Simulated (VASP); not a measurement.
OSZICAR of a VASP run on NbC (rock salt):

OSZICAR:
```
       N       E                     dE             d eps       ncg     rms          rms(c)
DAV:   1     0.173086608113E+03    0.17309E+03   -0.10374E+04  2496   0.166E+03
DAV:   2    -0.139106256621E+02   -0.18700E+03   -0.17976E+03  2720   0.546E+02
DAV:   3    -0.245852507207E+02   -0.10675E+02   -0.10076E+02  3644   0.105E+02
DAV:   4    -0.252220932104E+02   -0.63684E+00   -0.63107E+00  3748   0.255E+01
DAV:   5    -0.252462560114E+02   -0.24163E-01   -0.24148E-01  3844   0.425E+00    0.146E+01
DAV:   6    -0.217792945617E+02    0.34670E+01   -0.16324E+01  3872   0.381E+01    0.429E+00
DAV:   7    -0.217150998056E+02    0.64195E-01   -0.45105E-01  3124   0.781E+00    0.274E+00
DAV:   8    -0.217124628124E+02    0.26370E-02   -0.10491E-01  3164   0.322E+00    0.520E-01
DAV:   9    -0.217107035085E+02    0.17593E-02   -0.30634E-02  3760   0.123E+00    0.329E-01
DAV:  10    -0.217105314521E+02    0.17206E-03   -0.18749E-03  3268   0.555E-01    0.906E-02
DAV:  11    -0.217104279482E+02    0.10350E-03   -0.60128E-04  3584   0.188E-01    0.289E-02
DAV:  12    -0.217104288442E+02   -0.89601E-06   -0.29981E-05  3768   0.879E-02    0.943E-03
DAV:  13    -0.217104275714E+02    0.12728E-05   -0.12131E-05  3904   0.338E-02    0.464E-03
DAV:  14    -0.217104273758E+02    0.19564E-06   -0.12357E-06  1660   0.201E-02
   1 F= -.17906518E+02 E0= -.17906201E+02  d E =-.179065E+02
```

Question: Which electronic solver shows in the log?

Answer: It is blocked Davidson (ALGO = Normal, or the opening steps of other solvers). The INCAR had ALGO = Normal.

Question: Can the final energy be trusted as converged?

Answer: The calculation finished and met its thresholds. It stopped with EDIFF = 1E-6, NELM = 100, NSW = 40 and EDIFFG = -0.02 after 1 ionic step (PBEsol GGA, plane waves, VASP's PBE PAW potentials (set 64)).

The compound is NbC in the rock salt structure. This run is itself a relaxation under an external pressure of 30 GPa (PSTRESS = 300), so F and E0 in the last line include the pressure–volume term and are enthalpies. The energy without it is that of the last electronic step, -21.7104 eV. The electron count is odd and the run is not spin-polarised, which forces a metal.
